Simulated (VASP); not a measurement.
Level of theory: revPBE GGA, VASP's PBE PAW potentials (set 64) (plane waves; VASP).

Input for VASP

### KPOINTS
```
Automatic mesh
0
Gamma
  8 8 8
```

File POSCAR:
```
Ge3N4
1
    0.0000000000     4.1948900000     4.1948900000
    4.1948900000     0.0000000000     4.1948900000
    4.1948900000     4.1948900000     0.0000000000
Ge N
6 8
Direct
  0.6250000000   0.6250000000   0.6250000000
  0.1250000000   0.6250000000   0.6250000000
  0.6250000000   0.6250000000   0.1250000000
  0.6250000000   0.1250000000   0.6250000000
  0.0000000000   0.0000000000   0.0000000000
  0.2500000000   0.2500000000   0.2500000000
  0.3831600000   0.8505200000   0.3831600000
  0.8668400000   0.8668400000   0.8668400000
  0.8505200000   0.3831600000   0.3831600000
  0.8668400000   0.8668400000   0.3994800000
  0.3831600000   0.3831600000   0.8505200000
  0.3994800000   0.8668400000   0.8668400000
  0.3831600000   0.3831600000   0.3831600000
  0.8668400000   0.3994800000   0.8668400000
```

INCAR:
```
SYSTEM = Ge3N4
PREC = Accurate; ENCUT = 400; LREAL = Auto
LASPH = .TRUE.
EDIFF = 1E-6; NELM = 100; ALGO = Normal
LMAXMIX = 4
ISMEAR = 0; SIGMA = 0.02
GGA = RE
ISIF = 2
LWAVE = .FALSE.; LCHARG = .FALSE.; LORBIT = 11
NEDOS = 601
```

POTCAR, in this order: Ge_d N (PBE.64 set). Program: vasp_std.

Output of the run:

**OSZICAR**
```
       N       E                     dE             d eps       ncg     rms          rms(c)
DAV:   1     0.178062741772E+04    0.17806E+04   -0.42927E+04  5624   0.403E+03
DAV:   2     0.321811007809E+03   -0.14588E+04   -0.13885E+04  4300   0.108E+03
DAV:   3    -0.604823307554E+02   -0.38229E+03   -0.36682E+03  4688   0.282E+02
DAV:   4    -0.983976669727E+02   -0.37915E+02   -0.37085E+02  5078   0.104E+02
DAV:   5    -0.998883475705E+02   -0.14907E+01   -0.14774E+01  5184   0.201E+01    0.206E+01
DAV:   6    -0.875998429323E+02    0.12289E+02   -0.42290E+01  6056   0.461E+01    0.777E+00
DAV:   7    -0.877914996093E+02   -0.19166E+00   -0.39510E+00  5040   0.814E+00    0.484E+00
DAV:   8    -0.877662331581E+02    0.25266E-01   -0.31978E-01  6080   0.560E+00    0.106E+00
DAV:   9    -0.877636657951E+02    0.25674E-02   -0.68633E-02  6088   0.204E+00    0.304E-01
DAV:  10    -0.877649257255E+02   -0.12599E-02   -0.72854E-03  5696   0.636E-01    0.140E-01
DAV:  11    -0.877654519060E+02   -0.52618E-03   -0.17320E-03  5024   0.336E-01    0.372E-02
DAV:  12    -0.877654693795E+02   -0.17473E-04   -0.65851E-05  5288   0.467E-02    0.141E-02
DAV:  13    -0.877654808921E+02   -0.11513E-04   -0.16732E-05  4784   0.242E-02    0.586E-03
DAV:  14    -0.877654803651E+02    0.52699E-06   -0.10217E-06  3376   0.878E-03
   1 F= -.87765480E+02 E0= -.87765480E+02  d E =-.153028E-13
```

### OUTCAR
```
------------------------ aborting loop because EDIFF is reached ----------------------------------------
  FORCE on cell =-STRESS in cart. coord.  units (eV):
  Direction    XX          YY          ZZ          XY          YZ          ZX
  --------------------------------------------------------------------------------------
  Total       -6.6210707     -6.6210707     -6.6210707      0.0000000      0.0000000      0.0000000
  in kB      -71.8533599    -71.8533599    -71.8533599      0.0000000      0.0000000      0.0000000
  external PRESSURE =     -71.8533599 kB  Pullay stress =       0.0000000 kB
  volume of cell :      147.64
      direct lattice vectors                 reciprocal lattice vectors
     0.000000000  4.194890000  4.194890000    -0.119192637  0.119192637  0.119192637
     4.194890000  0.000000000  4.194890000     0.119192637 -0.119192637  0.119192637
     4.194890000  4.194890000  0.000000000     0.119192637  0.119192637 -0.119192637
  FREE ENERGIE OF THE ION-ELECTRON SYSTEM (eV)
  ---------------------------------------------------
  free  energy   TOTEN  =       -87.7654803651 eV

  energy  without entropy=      -87.7654803651  energy(sigma->0) =      -87.76548037

 total charge

# of ion       s       p       d       tot
------------------------------------------
    1        0.961   1.145  10.328  12.434
    2        0.961   1.145  10.328  12.434
    3        0.961   1.145  10.328  12.434
    4        0.961   1.145  10.328  12.434
    5        1.015   1.177  10.235  12.427
    6        1.015   1.177  10.235  12.427
    7        1.260   2.445   0.000   3.704
    8        1.260   2.445   0.000   3.704
    9        1.260   2.445   0.000   3.704
   10        1.260   2.445   0.000   3.704
   11        1.260   2.445   0.000   3.704
   12        1.260   2.445   0.000   3.704
   13        1.260   2.445   0.000   3.704
   14        1.260   2.445   0.000   3.704
--------------------------------------------------
tot         15.952  26.492  61.781 104.224
```
(Selected blocks of OUTCAR.)

At this cut-off the stress carries a Pulay error, which pulls relaxed volumes low.

The structure comes from a computed database's Ge3N4 entry; how it stands against other phases isn't given here. The cell was not relaxed at this level. The run is one of a series of settings (NEDOS = 601, KPOINTS 8×8×8 Γ-centred mesh against the base run), some of them coarse on purpose.
